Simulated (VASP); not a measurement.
# MoW (F-43m) in VASP: single point with PBE

Aim: the single point of MoW with PBE.

All numbers are computed with VASP 6.6.1; they aren't measurements. Logs are shortened: lines on timing, memory, paths and dates and some standing lists are left out, and cuts for length are marked.

## Step 1: The cell of the first run

The structure is cubic, space group F-43m (No. 216). The conventional cell has a = 5.745 Å, b = 5.745 Å, c = 5.745 Å, α = 90.00°, β = 90.00°, γ = 90.00°. Within 3.3 Å of Mo (site symmetry -43m) lie 4 W at 2.49 Å. Within 3.3 Å of W (site symmetry -43m) lie 4 Mo at 2.49 Å.

The cell was generated, and may not be a known phase.

## Step 2: Single point, PBE

INCAR reads:

```
  PREC = Accurate
  ENCUT = 500
  EDIFF = 1E-6
  ISMEAR = 0
  SIGMA = 0.1
  LREAL = F
  LASPH = T
  NELM = 120
  ALGO = Normal
  ISIF = 2
  LWAVE = F
  LCHARG = F
  GGA = PE
  NBANDS = 21
  GGA_COMPAT = F
```

KPOINTS reads:

```
Automatic mesh
0
Gamma
  6 6 6
```

POSCAR reads:

```
MoW
1.0
    0.0000000000      2.8722544453      2.8722544453
    2.8722544453      0.0000000000      2.8722544453
    2.8722544453      2.8722544453      0.0000000000
Mo W
1 1
Direct
    0.0000000000      0.0000000000      0.0000000000
    0.2500000000      0.2500000000      0.2500000000
```

Potentials or basis: VASP PAW PBE potentials, release 64 (Mo_sv, W_sv).

The run is started by

```console
cat potpaw_PBE.64/Mo_sv/POTCAR potpaw_PBE.64/W_sv/POTCAR > POTCAR
mpirun -np 1 vasp_std > vasp.out
```

OUTCAR:

```text
PREC = Accurate
   ENCUT = 500
   EDIFF = 1E-6
   ISMEAR = 0
   LREAL = F
   LASPH = T
   NELM = 120
   ISIF = 2
   GGA = PE

 ion  position               nearest neighbor table
   1  0.000  0.000  0.000-   2 2.49   2 2.49   2 2.49   2 2.49
   2  0.250  0.250  0.250-   1 2.49   1 2.49   1 2.49   1 2.49

  LATTYP: Found a face centered cubic cell.
 ALAT       =     5.7445088906

  Lattice vectors:

 A1 = (   0.0000000000,   2.8722544453,   2.8722544453)
 A2 = (   2.8722544453,   0.0000000000,   2.8722544453)
 A3 = (   2.8722544453,   2.8722544453,   0.0000000000)

Analysis of symmetry for initial positions (statically):
=====================================================================
 Subroutine PRICEL returns:
 Original cell was already a primitive cell.

 Routine SETGRP: Setting up the symmetry group for a
 face centered cubic supercell.

 Subroutine GETGRP returns: Found 24 space group operations
 (whereof 24 operations were pure point group operations)
 out of a pool of 48 trial point group operations.

The static configuration has the point symmetry T_d .

Analysis of symmetry for dynamics (positions and initial velocities):
=====================================================================
 Subroutine PRICEL returns:
 Original cell was already a primitive cell.

 Routine SETGRP: Setting up the symmetry group for a
 face centered cubic supercell.

 Subroutine GETGRP returns: Found 24 space group operations
 (whereof 24 operations were pure point group operations)
 out of a pool of 48 trial point group operations.

The dynamic configuration has the point symmetry T_d .

 Subroutine INISYM returns: Found 24 space group operations
 (whereof 24 operations are pure point group operations),
 and found     1 'primitive' translations

----------------------------------------------------------------------------------------

                                     Primitive cell

  volume of cell :      47.3913

  direct lattice vectors                    reciprocal lattice vectors
     0.000000000  2.872254445  2.872254445    -0.174079285  0.174079285  0.174079285
     2.872254445  0.000000000  2.872254445     0.174079285 -0.174079285  0.174079285
     2.872254445  2.872254445  0.000000000     0.174079285  0.174079285 -0.174079285

  length of vectors
     4.061981191  4.061981191  4.061981191     0.301514166  0.301514166  0.301514166

  position of ions in fractional coordinates (direct lattice)
     0.000000000  0.000000000  0.000000000
     0.250000000  0.250000000  0.250000000

  ion indices of the primitive-cell ions
   primitive index   ion index
                 1           1
                 2           2

----------------------------------------------------------------------------------------

 KPOINTS: Automatic mesh

Automatic generation of k-mesh.
 Grid dimensions read from file:
 generate k-points for:    6    6    6

 Generating k-lattice:

  Cartesian coordinates                     Fractional coordinates (reciprocal lattice)
    -0.029013214  0.029013214  0.029013214     0.166666667  0.000000000  0.000000000
     0.029013214 -0.029013214  0.029013214     0.000000000  0.166666667  0.000000000
     0.029013214  0.029013214 -0.029013214     0.000000000  0.000000000  0.166666667

  Length of vectors
     0.050252361  0.050252361  0.050252361

  Shift w.r.t. Gamma in fractional coordinates (k-lattice)
     0.000000000  0.000000000  0.000000000

 Subroutine IBZKPT returns following result:
 ===========================================

 Found     16 irreducible k-points:

 Following reciprocal coordinates:
            Coordinates               Weight
  0.000000  0.000000  0.000000      1.000000
  0.166667  0.000000  0.000000      8.000000
  0.333333  0.000000  0.000000      8.000000
  0.500000  0.000000  0.000000      4.000000
  0.166667  0.166667  0.000000      6.000000
  0.333333  0.166667  0.000000     24.000000
[... 8 lines left out ...]
 -0.333333  0.333333  0.166667     24.000000
 -0.333333  0.500000  0.166667     12.000000
   k-points           NKPTS =     16   k-points in BZ     NKDIM =     16   number of bands    NBANDS=     21
   number of dos      NEDOS =    301   number of ions     NIONS =      2
   total plane-waves  NPLWV =  27000
   dimension x,y,z NGX =    30 NGY =   30 NGZ =   30
   dimension x,y,z NGXF=    60 NGYF=   60 NGZF=   60
   ions per type =               1   1
   NGX,Y,Z   is equivalent  to a cutoff of  12.28, 12.28, 12.28 a.u.
   NGXF,Y,Z  is equivalent  to a cutoff of  24.56, 24.56, 24.56 a.u.
 SYSTEM =  unknown system
   PREC   = accura    normal or accurate (medium, high low for compatibility)
   ISTART =      0    job   : 0-new  1-cont  2-samecut
   ICHARG =      2    charge: 1-file 2-atom 10-const
   ISPIN  =      1    spin polarized calculation?
   LNONCOLLINEAR =      F non collinear calculations
   LSORBIT =      F    spin-orbit coupling
   LASPH  =      T    aspherical Exc in radial PAW
   ENCUT  =  500.0 eV  36.75 Ry    6.06 a.u.   7.41  7.41  7.41*2*pi/ulx,y,z
   NELM   =    120;   NELMIN=  2; NELMDL= -5     # of ELM steps
   EDIFF  = 0.1E-05   stopping-criterion for ELM
   LREAL  =      F    real-space projection
   EDIFFG = 0.1E-04   stopping-criterion for IOM
   NSW    =      0    number of steps for IOM
   IBRION =     -1    ionic relax: 0-MD 1-quasi-New 2-CG
   NFREE  =      0    steps in history (QN), initial steepest desc. (CG)
   ISIF   =      2    stress and relaxation
   ISYM   =      2    0-nonsym 1-usesym 2-fastsym
   POTIM  = 0.5000    time-step for ionic-motion
   TEBEG  =    0.0;   TEEND  =   0.0 temperature during run
   PSTRESS=    0.0 pullay stress
   NELECT =      28.0000    total number of electrons
   NUPDOWN=      -1.0000    fix difference up-down
   EMIN   =  10.00;   EMAX   =-10.00  energy-range for DOS
   EFERMI =   0.00;   METHOD = LEGACY
   ISMEAR =     0;   SIGMA  =   0.10  broadening in eV -4-tet -1-fermi 0-gaus
   EFERMI_NEDOS =   21; number of points for ismear=-14 and -15
   IALGO  =     38    algorithm
   IMIX   =      4    mixing-type and parameters
     AMIX     =   0.40;   BMIX     =  1.00
     AMIX_MAG =   1.60;   BMIX_MAG =  1.00
  volume/ion in A,a.u.               =      23.70       159.91
  Fermi-wavevector in a.u.,A,eV,Ry     =   1.373709  2.595933 25.675216  1.887075
  Thomas-Fermi vector in A             =   2.499201
   LORBIT       =      0    0 simple, 1 ext, 2 COOP (PROOUT), +10 PAW based schemes
   GGA     = PE    functional components
   LHFCALC =     F    Hartree Fock is set to
   AEXX    =    0.0000 exact exchange contribution
   IVDW    =     0    specifies the selected vdW correction
   LEPSILON=     F    determine dielectric tensor
   LRPA    =     F    only Hartree local field effects (RPA)
 non-spin polarized calculation
 Gauss-broadening in eV      SIGMA  =   0.10
  energy-cutoff  :      500.00
  volume of cell :       47.39
 maximum number of plane-waves:      1243
 NGX is ok and might be reduce to    30
   NGX = 15   NGY = 15   NGZ = 15

 number of electron      27.9999999 magnetization

 Free energy of the ion-electron system (eV)
  ---------------------------------------------------
  ext. energy  EPLUGINS =         0.00000000
  ---------------------------------------------------
  free energy    TOTEN  =       -19.00658431 eV

  energy without entropy =      -18.99776083  energy(sigma->0) =      -19.00217257

 E-fermi :   6.1080     XC(G=0): -10.8525

 val. band max:        6.0339669628   @ k =  -0.3333   0.5000   0.1667
 cond. band min:       6.1483469241   @ k =   0.5000   0.0000   0.0000
 fundamental gap:      0.1143799612
 Fermi energy:         6.1080138069

 k-point     1 :       0.0000    0.0000    0.0000
  band No.  band energies     occupation
      1     -67.0952      2.00000
      2     -53.7887      2.00000
      3     -31.4512      2.00000
      4     -31.4512      2.00000
      5     -31.4512      2.00000
      6     -27.9122      2.00000
[... 13 lines left out ...]
     20      17.0205      0.00000
     21      17.9229      0.00000

 k-point     2 :       0.1667    0.0000    0.0000
  band No.  band energies     occupation
      1     -67.0947      2.00000
      2     -53.7903      2.00000
      3     -31.4598      2.00000
      4     -31.4598      2.00000
      5     -31.4496      2.00000
      6     -27.9154      2.00000
[... 13 lines left out ...]
     20      16.0341      0.00000
     21      16.9039      0.00000

 k-point     3 :       0.3333    0.0000    0.0000
  band No.  band energies     occupation
      1     -67.0937      2.00000
      2     -53.7936      2.00000
      3     -31.4768      2.00000
      4     -31.4768      2.00000
      5     -31.4468      2.00000
      6     -27.9210      2.00000
[... 13 lines left out ...]
     20      12.7434      0.00000
     21      15.9319      0.00000

 k-point     4 :       0.5000    0.0000    0.0000
  band No.  band energies     occupation
      1     -67.0932      2.00000
      2     -53.7953      2.00000
      3     -31.4852      2.00000
      4     -31.4852      2.00000
      5     -31.4457      2.00000
      6     -27.9233      2.00000
[... 13 lines left out ...]
     20      10.7847      0.00000
     21      15.8646      0.00000

 k-point     5 :       0.1667    0.1667    0.0000
  band No.  band energies     occupation
      1     -67.0945      2.00000
      2     -53.7909      2.00000
      3     -31.4703      2.00000
      4     -31.4703      2.00000
      5     -31.4333      2.00000
      6     -27.9358      2.00000
[... 13 lines left out ...]
     20      16.0593      0.00000
     21      17.0756      0.00000
[... 190 lines left out ...]
     20      11.0820      0.00000
     21      11.1499      0.00000

 k-point    14 :       0.5000    0.3333    0.1667
  band No.  band energies     occupation
      1     -67.0930      2.00000
      2     -53.7958      2.00000
      3     -31.5220      2.00000
      4     -31.5010      2.00000
      5     -31.3956      2.00000
      6     -27.9750      2.00000
[... 13 lines left out ...]
     20      12.3930      0.00000
     21      13.0363      0.00000

 k-point    15 :      -0.3333    0.3333    0.1667
  band No.  band energies     occupation
      1     -67.0927      2.00000
      2     -53.7969      2.00000
      3     -31.5340      2.00000
      4     -31.5105      2.00000
      5     -31.3836      2.00000
      6     -27.9847      2.00000
[... 13 lines left out ...]
     20      10.8676      0.00000
     21      12.5748      0.00000

 k-point    16 :      -0.3333    0.5000    0.1667
  band No.  band energies     occupation
      1     -67.0926      2.00000
      2     -53.7975      2.00000
      3     -31.5313      2.00000
      4     -31.5268      2.00000
      5     -31.3741      2.00000
      6     -27.9996      2.00000
[... 13 lines left out ...]
     20      10.8050      0.00000
     21      11.1018      0.00000

------------------------ aborting loop because EDIFF is reached ----------------------------------------

  FORCE on cell =-STRESS in cart. coord.  units (eV):
  Direction    XX          YY          ZZ          XY          YZ          ZX
  --------------------------------------------------------------------------------------
  -------------------------------------------------------------------------------------
  Total        0.1538506      0.1538506      0.1538506      0.0000000      0.0000000     -0.0000000
  in kB        5.2012892      5.2012892      5.2012892      0.0000000      0.0000000     -0.0000000
  external PRESSURE =       5.2012892 kB  Pullay stress =       0.0000000 kB

 VOLUME and BASIS-vectors are now :
 -----------------------------------------------------------------------------
  energy-cutoff  :      500.00
  volume of cell :       47.39
      direct lattice vectors                 reciprocal lattice vectors
     0.000000000  2.872254445  2.872254445    -0.174079285  0.174079285  0.174079285
     2.872254445  0.000000000  2.872254445     0.174079285 -0.174079285  0.174079285
     2.872254445  2.872254445  0.000000000     0.174079285  0.174079285 -0.174079285

 POSITION                                       TOTAL-FORCE (eV/Angst)
 -----------------------------------------------------------------------------------
      0.00000      0.00000      0.00000        -0.000000     -0.000000     -0.000000
      1.43613      1.43613      1.43613         0.000000      0.000000      0.000000
 -----------------------------------------------------------------------------------
    total drift:                                0.000000      0.000000      0.000000

  FREE ENERGIE OF THE ION-ELECTRON SYSTEM (eV)
  ---------------------------------------------------
  free  energy   TOTEN  =       -19.0065843115 eV

  energy  without entropy=      -18.9977608259  energy(sigma->0) =      -19.00217257
```

It used 20 s of CPU time on 1 thread of Intel Xeon 8481C (shared host).

Results:

```
Free energy            : -19.0066 eV
Pressure               : 0.5 GPa
Band gap on the k mesh : zero (bands 14 and 15 overlap by 0.44 eV)
```

Levels at points of the mesh, in eV from the Fermi level:
```tsv
k point	band 12	band 13	band 14	band 15	band 16	band 17
(0.00, 0.00, 0.00)	-1.21	-1.21	-1.21	1.44	1.44	1.44
(0.50, 0.00, 0.00)	-1.82	-1.42	-1.42	0.04	2.51	2.51
(0.50, 0.50, 0.00)	-1.36	-1.18	-0.11	0.72	0.95	4.33
```

Caveat: spin-orbit coupling is left out, which moves the levels of the heavy elements.

The gap in the log of VASP goes by the Fermi energy; the results here count the filled bands.